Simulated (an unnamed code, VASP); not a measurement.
**AlPF2: VASP beside the unnamed code**

```xyz
4
Lattice="3.9729 0.0000 0.0000 -1.9865 3.4407 0.0000 0.0000 0.0000 32.0000" Properties=species:S:1:pos:R:3 pbc="T T T"
Al    0.0000    2.2938   16.4005
P     1.9865    1.1469   15.6566
F     0.0000    2.2938   18.0590
F     1.9865    1.1469   14.0239
```

The cell was built by a generator and needn't be a form met in nature.

Alike in both runs: functional PBE; dispersion D3(BJ); k mesh 6 × 6 × 1; occupations gaussian, width 0.1 eV; no spin polarisation.

The unnamed code relaxed the structure, and its values are those at the end. VASP's run is a single point on that final structure, the one shown.

|  | VASP | unnamed code |
| --- | --- | --- |
| version | VASP 6.6.1 | unnamed code |
| potentials or method | VASP PAW PBE potentials, release 64 (Al, P, F) | scalar-relativistic, plane waves, PAW |
| plane-wave cutoff (eV) | 520 | 420 |
| valence electrons in the cell | 22 | 22 |

```csv
,VASP,unnamed code,unnamed code less VASP
gap on the k mesh at the Fermi level (eV),1.37,1.37,+0.004
least direct gap on the mesh (eV),1.37,1.37,+0.004
rms of the force components (eV/Å),0.067,0.000,-0.0672
```

PBE gaps usually lie below the measured ones, often by a third to a half.

Run times:

|  | VASP | unnamed code |
| --- | --- | --- |
| wall time | not given | 75 s |
| run on | 1 core | 1 thread |
| processor | Intel Xeon Platinum 8488C (Sapphire Rapids) | Intel Xeon Platinum 8488C (Sapphire Rapids) |
| launch command | `mpirun -np 1 vasp_std > vasp.out` | `dft run input.yaml --threads 1 --pin off --max-ram 3072MiB --backend cpu --events-out ev --progress --plain --runs-dir out` |

Each time is that of a single run on a host shared with other jobs, which can slow it. The unnamed code's time covers its whole relaxation, of 13 steps. The unnamed code was a development build.
